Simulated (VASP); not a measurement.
Calculation: PBE GGA, VASP's PBE PAW potentials (set 64) (plane waves; VASP).

The input files of a VASP run:

### INCAR
```
GGA = PE   # PBE
LWAVE = F
LREAL = F   # projection in real space or not
LCHARG = F
NSW = 40
PSTRESS = 100
PREC = Accurate
ALGO = Normal   # blocked Davidson
EDIFF = 1E-6   # SCF stop (eV)
LASPH = T   # aspherical one-centre terms
IBRION = 2   # conjugate gradients
NELM = 100
EDIFFG = -0.02
SIGMA = 0.05   # width (eV)
ISIF = 3
SYSTEM = K2S
ENCUT = 500   # plane-wave cut-off (eV)
ISMEAR = 0
```

KPOINTS:
```
Automatic mesh
0
Gamma
6 6 6
0 0 0
```

**POSCAR**
```
K2S
1
    0.0000000000     3.5152177110     3.5152177110
    3.5152177110     0.0000000000     3.5152177110
    3.5152177110     3.5152177110     0.0000000000
K S
2 1
Direct
  0.2500000000   0.2500000000   0.2500000000
  0.7500000000   0.7500000000   0.7500000000
  0.0000000000   0.0000000000   0.0000000000
```

POTCAR, in this order: K_sv S (PBE.64 set). Program: vasp_std.

Energy and stress use the plane-wave basis of the starting cell.

**Question.** What does the run give for the energy per atom (σ→0), volume per atom, band gap (on the k-mesh)?

**Answer.** 
- energy per atom (σ→0): -2.929 eV/atom
- band gap (on the k-mesh): 3.07 eV
- volume per atom: 25.98 Å³/atom

OSZICAR:
```
...
DAV:   3    -0.878633299614E+01    0.24679E-01   -0.66997E-02   904   0.219E+00    0.863E-01
DAV:   4    -0.878712965779E+01   -0.79666E-03   -0.48434E-03   800   0.358E-01    0.352E-01
DAV:   5    -0.878730872077E+01   -0.17906E-03   -0.59576E-03   960   0.451E-01    0.968E-02
DAV:   6    -0.878727945758E+01    0.29263E-04   -0.98653E-05   656   0.732E-02    0.752E-02
DAV:   7    -0.878725186413E+01    0.27593E-04   -0.64838E-05   784   0.655E-02    0.190E-02
DAV:   8    -0.878725511969E+01   -0.32556E-05   -0.45513E-06   592   0.171E-02    0.665E-03
DAV:   9    -0.878725475796E+01    0.36173E-06   -0.25879E-07   312   0.365E-03
   3 F= -.39223292E+01 E0= -.39223292E+01  d E =-.152483E+00
```

The compound is K2S in the antifluorite structure. This run relaxes it under an external pressure of 10 GPa. F and E0 in the last line of OSZICAR include the pressure–volume term (an enthalpy); the energy per atom above leaves it out. Symmetry was kept, so distortions that lower it aren't found.
